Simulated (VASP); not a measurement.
# IrRu4 (an interface model) in VASP: relaxation of the atoms with PBE

Aim: the relaxation of the atoms of IrRu4 (an interface model) with PBE.

Program: VASP 6.6.1. These are calculated values, not measurements. Logs are shortened: lines on timing, memory, paths and dates and some standing lists are left out, and cuts for length are marked.

**1. The structure**

The cell holds a interface, 5 atoms: a = 2.719 Å, b = 2.719 Å, c = 21.245 Å, α = 90.00°, β = 90.00°, γ = 120.00°.

The cell was built by a generator and needn't be a form met in nature.

**2. Relaxation of the atoms, PBE**

INCAR

```
  ALGO = Normal
  DIPOL = 0.5 0.5 0.491
  EDIFF = 1E-6
  EDIFFG = -0.02
  ENCUT = 520
  GGA = PE
  IBRION = 2
  IDIPOL = 3
  ISIF = 2
  ISMEAR = 1
  KPAR = 2
  LASPH = T
  LCHARG = F
  LDIPOL = T
  LREAL = F
  LWAVE = F
  NELM = 120
  NSW = 90
  PREC = Accurate
  SIGMA = 0.1
```

KPOINTS

```
k-points
0
Gamma
  14 14 1
```

POSCAR

```
IrRu4
1.0
    2.7193470000      0.0000000000      0.0000000000
   -1.3596735000      2.3550235400      0.0000000000
    0.0000000000      0.0000000000     21.2445491100
Ru Ir
4 1
Selective dynamics
Direct
    0.3333330000      0.6666670000      0.2824253900  F F F
    0.6666670000      0.3333330000      0.3835422900  T T T
    0.3333330000      0.6666670000      0.4846592000  T T T
    0.6666670000      0.3333330000      0.5857761000  T T T
    0.6666670000      0.3333330000      0.7175746100  T T T
```

Potentials or basis: VASP PAW PBE potentials, release 64 (Ru_pv, Ir).

The run is started by

```sh
cat potpaw_PBE.64/Ru_pv/POTCAR potpaw_PBE.64/Ir/POTCAR > POTCAR
mpirun -np 2 vasp_std > vasp.out
```

OUTCAR:

```text
EDIFF = 1E-6
   EDIFFG = -0.02
   ENCUT = 520
   GGA = PE
   IBRION = 2
   ISIF = 2
   ISMEAR = 1
   LASPH = T
   LREAL = F
   NELM = 120
   NSW = 90
   PREC = Accurate

 ion  position               nearest neighbor table
   1  0.333  0.667  0.282-   2 2.66   2 2.66   2 2.66
   2  0.667  0.333  0.384-   1 2.66   1 2.66   3 2.66   3 2.66   1 2.66   3 2.66
   3  0.333  0.667  0.485-   4 2.66   4 2.66   2 2.66   2 2.66   4 2.66   2 2.66
   4  0.667  0.333  0.586-   3 2.66   3 2.66   3 2.66   5 2.80
   5  0.667  0.333  0.718-   4 2.80

  LATTYP: Found a hexagonal cell.
 ALAT       =     2.7193470000
 C/A-ratio  =     7.8123715399

  Lattice vectors:

 A1 = (   2.7193470000,   0.0000000000,   0.0000000000)
 A2 = (  -1.3596735000,   2.3550235400,   0.0000000000)
 A3 = (   0.0000000000,   0.0000000000,  21.2445491100)

Analysis of symmetry for initial positions (statically):
=====================================================================
 Subroutine PRICEL returns:
 Original cell was already a primitive cell.

 Routine SETGRP: Setting up the symmetry group for a
 hexagonal supercell.

 Subroutine GETGRP returns: Found  6 space group operations
 (whereof  6 operations were pure point group operations)
 out of a pool of 24 trial point group operations.

The static configuration has the point symmetry C_3v.

Analysis of symmetry for dynamics (positions and initial velocities):
=====================================================================
 Subroutine PRICEL returns:
 Original cell was already a primitive cell.

 Routine SETGRP: Setting up the symmetry group for a
 hexagonal supercell.

 Subroutine GETGRP returns: Found  6 space group operations
 (whereof  6 operations were pure point group operations)
 out of a pool of 24 trial point group operations.

The dynamic configuration has the point symmetry C_3v.

Analysis of constrained symmetry for selective dynamics:
=====================================================================
 Subroutine PRICEL returns:
 Original cell was already a primitive cell.

 Routine SETGRP: Setting up the symmetry group for a
 hexagonal supercell.

 Subroutine GETGRP returns: Found  6 space group operations
 (whereof  6 operations were pure point group operations)
 out of a pool of 24 trial point group operations.

The constrained configuration has the point symmetry C_3v.

 Subroutine INISYM returns: Found  6 space group operations
 (whereof  6 operations are pure point group operations),
 and found     1 'primitive' translations

----------------------------------------------------------------------------------------

                                     Primitive cell

  volume of cell :     136.0528

  direct lattice vectors                    reciprocal lattice vectors
     2.719347000  0.000000000  0.000000000     0.367735342  0.212312103  0.000000000
    -1.359673500  2.355023540  0.000000000     0.000000000  0.424624206  0.000000000
     0.000000000  0.000000000 21.244549110     0.000000000  0.000000000  0.047070898

  length of vectors
     2.719347000  2.719346962 21.244549110     0.424624200  0.424624206  0.047070898

  position of ions in fractional coordinates (direct lattice)
     0.333333000  0.666667000  0.282425390
     0.666667000  0.333333000  0.383542290
     0.333333000  0.666667000  0.484659200
     0.666667000  0.333333000  0.585776100
     0.666667000  0.333333000  0.717574610

  ion indices of the primitive-cell ions
   primitive index   ion index
                 1           1
                 2           2
                 3           3
                 4           4
                 5           5

----------------------------------------------------------------------------------------

 KPOINTS: k-points

Automatic generation of k-mesh.
 Grid dimensions read from file:
 generate k-points for:   14   14    1

 Generating k-lattice:

  Cartesian coordinates                     Fractional coordinates (reciprocal lattice)
     0.026266810  0.015165150  0.000000000     0.071428571  0.000000000  0.000000000
     0.000000000  0.030330300  0.000000000     0.000000000  0.071428571  0.000000000
     0.000000000  0.000000000  0.047070898     0.000000000  0.000000000  1.000000000

  Length of vectors
     0.030330300  0.030330300  0.047070898

  Shift w.r.t. Gamma in fractional coordinates (k-lattice)
     0.000000000  0.000000000  0.000000000

 Subroutine IBZKPT returns following result:
 ===========================================

 Found     24 irreducible k-points:

 Following reciprocal coordinates:
            Coordinates               Weight
  0.000000  0.000000  0.000000      1.000000
  0.071429  0.000000  0.000000      6.000000
  0.142857 -0.000000  0.000000      6.000000
  0.214286  0.000000  0.000000      6.000000
  0.285714  0.000000  0.000000      6.000000
  0.357143 -0.000000  0.000000      6.000000
[... 16 lines left out ...]
  0.285714  0.285714  0.000000      6.000000
  0.357143  0.285714  0.000000      6.000000
   k-points           NKPTS =     24   k-points in BZ     NKDIM =     24   number of bands    NBANDS=     39
   number of dos      NEDOS =    301   number of ions     NIONS =      5
   total plane-waves  NPLWV =  64000
   dimension x,y,z NGX =    20 NGY =   20 NGZ =  160
   dimension x,y,z NGXF=    40 NGYF=   40 NGZF=  320
   ions per type =               4   1
   NGX,Y,Z   is equivalent  to a cutoff of  12.23, 12.23, 12.52 a.u.
   NGXF,Y,Z  is equivalent  to a cutoff of  24.45, 24.45, 25.04 a.u.
 SYSTEM =  unknown system
   PREC   = accura    normal or accurate (medium, high low for compatibility)
   ISTART =      0    job   : 0-new  1-cont  2-samecut
   ICHARG =      2    charge: 1-file 2-atom 10-const
   ISPIN  =      1    spin polarized calculation?
   LNONCOLLINEAR =      F non collinear calculations
   LSORBIT =      F    spin-orbit coupling
   LASPH  =      T    aspherical Exc in radial PAW
   ENCUT  =  520.0 eV  38.22 Ry    6.18 a.u.   5.06  5.06 39.50*2*pi/ulx,y,z
   NELM   =    120;   NELMIN=  2; NELMDL= -5     # of ELM steps
   EDIFF  = 0.1E-05   stopping-criterion for ELM
   LREAL  =      F    real-space projection
   EDIFFG = -.2E-01   stopping-criterion for IOM
   NSW    =     90    number of steps for IOM
   IBRION =      2    ionic relax: 0-MD 1-quasi-New 2-CG
   NFREE  =      1    steps in history (QN), initial steepest desc. (CG)
   ISIF   =      2    stress and relaxation
   ISYM   =      2    0-nonsym 1-usesym 2-fastsym
   POTIM  = 0.5000    time-step for ionic-motion
   TEBEG  =    0.0;   TEEND  =   0.0 temperature during run
   PSTRESS=    0.0 pullay stress
   NELECT =      65.0000    total number of electrons
   NUPDOWN=      -1.0000    fix difference up-down
   EMIN   =  10.00;   EMAX   =-10.00  energy-range for DOS
   EFERMI =   0.00;   METHOD = LEGACY
   ISMEAR =     1;   SIGMA  =   0.10  broadening in eV -4-tet -1-fermi 0-gaus
   EFERMI_NEDOS =   21; number of points for ismear=-14 and -15
   IALGO  =     38    algorithm
   IMIX   =      4    mixing-type and parameters
     AMIX     =   0.40;   BMIX     =  1.00
     AMIX_MAG =   1.60;   BMIX_MAG =  1.00
  volume/ion in A,a.u.               =      27.21       183.63
  Fermi-wavevector in a.u.,A,eV,Ry     =   1.279804  2.418479 22.284961  1.637898
  Thomas-Fermi vector in A             =   2.412268
   LORBIT       =      0    0 simple, 1 ext, 2 COOP (PROOUT), +10 PAW based schemes
   GGA     = PE    functional components
   LHFCALC =     F    Hartree Fock is set to
   AEXX    =    0.0000 exact exchange contribution
   IVDW    =     0    specifies the selected vdW correction
   LEPSILON=     F    determine dielectric tensor
   LRPA    =     F    only Hartree local field effects (RPA)
 conjugate gradient relaxation of ions
 non-spin polarized calculation
 Methfessel and Paxton  Order N= 1 SIGMA  =   0.10
  energy-cutoff  :      520.00
  volume of cell :      136.05
 maximum number of plane-waves:      3709
   NGX = 11   NGY = 11   NGZ = 79

--------------------------------------- Ionic step        1  -------------------------------------------

 number of electron      65.0000013 magnetization

 Free energy of the ion-electron system (eV)
  ---------------------------------------------------
  ext. energy  EPLUGINS =         0.00000000
  ---------------------------------------------------
  free energy    TOTEN  =       -43.19748917 eV

  energy without entropy =      -43.19538173  energy(sigma->0) =      -43.19678669

------------------------ aborting loop because EDIFF is reached ----------------------------------------

  FORCE on cell =-STRESS in cart. coord.  units (eV):
  Direction    XX          YY          ZZ          XY          YZ          ZX
  --------------------------------------------------------------------------------------
  -------------------------------------------------------------------------------------
  Total       -6.1011765     -6.1011763     -7.8980074      0.0000000     -0.0000000      0.0000000
  in kB      -71.8483452    -71.8483426    -93.0080886      0.0000000     -0.0000000      0.0000000
  external PRESSURE =     -78.9015921 kB  Pullay stress =       0.0000000 kB
[... 98 lines left out ...]
  FREE ENERGIE OF THE ION-ELECTRON SYSTEM (eV)
  ---------------------------------------------------
  free  energy   TOTEN  =       -43.4580693607 eV

  energy  without entropy=      -43.4622823118  energy(sigma->0) =      -43.45947368

 dipolmoment           0.000000      0.000000     -0.011529 electrons x Angstroem

 vacuum level on the upper side and lower side of the slab       (xc-potential included)         0.061        -0.210

[... ionic steps 4 to 18 ...]

--------------------------------------- Ionic step       19  -------------------------------------------

 number of electron      65.0000013 magnetization

------------------------ aborting loop because EDIFF is reached ----------------------------------------
[... 73 lines left out ...]
--------------------------------------- Ionic step       21  -------------------------------------------

 number of electron      65.0000012 magnetization

 dipolmoment           0.000000      0.000000      0.004773 electrons x Angstroem

 Free energy of the ion-electron system (eV)
  ---------------------------------------------------
  ext. energy  EPLUGINS =         0.00000000
  ---------------------------------------------------
  free energy    TOTEN  =       -43.69036912 eV

  energy without entropy =      -43.69158327  energy(sigma->0) =      -43.69077383

 E-fermi :   3.6142     XC(G=0):  -8.1004

 val. band max:        3.5999590289   @ k =   0.2143   0.1429   0.0000
 cond. band min:       3.6740117696   @ k =   0.3571   0.1429   0.0000
 fundamental gap:      0.0740527407
 Fermi energy:         3.6142173273

 k-point     1 :       0.0000    0.0000    0.0000
  band No.  band energies     occupation
      1     -39.9382      2.00000
      2     -39.6262      2.00000
      3     -39.1893      2.00000
      4     -39.1893      2.00000
      5     -39.1655      2.00000
      6     -38.9914      2.00000
[... 997 lines left out ...]
     38       9.7926      0.00000
     39      10.2297      0.00000

------------------------ aborting loop because EDIFF is reached ----------------------------------------

 vacuum level on the upper side and lower side of the slab       (xc-potential included)        -0.060        -0.250

  FORCE on cell =-STRESS in cart. coord.  units (eV):
  Direction    XX          YY          ZZ          XY          YZ          ZX
  --------------------------------------------------------------------------------------
  -------------------------------------------------------------------------------------
  Total       -4.1969757     -4.1969755     -0.2116772      0.0000000      0.0000000      0.0000000
  in kB      -49.4241983    -49.4241965     -2.4927420      0.0000000      0.0000000      0.0000000
  external PRESSURE =     -33.7803789 kB  Pullay stress =       0.0000000 kB
[... 20 lines left out ...]
  FREE ENERGIE OF THE ION-ELECTRON SYSTEM (eV)
  ---------------------------------------------------
  free  energy   TOTEN  =       -43.6903691172 eV

  energy  without entropy=      -43.6915832701  energy(sigma->0) =      -43.69077383

 reached required accuracy - stopping structural energy minimisation

 vacuum level on the upper side and lower side of the slab         8.716         8.526
```

Wall time 19 min (2 MPI ranks of Intel Xeon 6975P-C (Granite Rapids), shared host); peak memory 0.29 GiB.

What came out:

* Free energy: -43.6904 eV
* Energy gained by relaxing: 98.6 meV/atom
* Ionic steps: 21
* Band gap on the k mesh: none (metal or under the smearing width)

Step by step:
```
step  energy change (eV)  largest force (eV/Å)  pressure (GPa)
   1              0.0000                1.6575           -7.89
   2             -0.1909                1.5751           -7.89
   3             -0.2606                1.9663           -4.63
   4             -0.3469                1.0666           -7.20
   5             -0.3693                0.9450           -6.26
   6             -0.3725                0.8271           -6.60
   7             -0.4143                0.7385           -5.96
   8             -0.4147                0.8124           -5.89
   9             -0.4399                0.8162           -5.80
  10             -0.4400                0.8130           -5.81
  11             -0.4519                0.7158           -5.53
  12             -0.4767                0.3863           -4.67
  13             -0.4667                0.6232           -2.64
  14             -0.4830                0.3761           -3.99
  15             -0.4910                0.1548           -3.64
  16             -0.4921                0.1074           -3.44
  17             -0.4927                0.0455           -3.43
  18             -0.4928                0.0324           -3.43
  19             -0.4928                0.0309           -3.41
  20             -0.4928                0.0298           -3.40
  21             -0.4929                0.0254           -3.38
```

Final structure:
```
Ru Ir
1.0
     2.71935    0.00000    0.00000
    -1.35967    2.35502    0.00000
     0.00000    0.00000   21.24455
Ru Ir
4 1
Direct
  0.33333 0.66667 0.28243
  0.66667 0.33333 0.38044
  0.33333 0.66667 0.48161
  0.66667 0.33333 0.58220
  0.66667 0.33333 0.69584
```
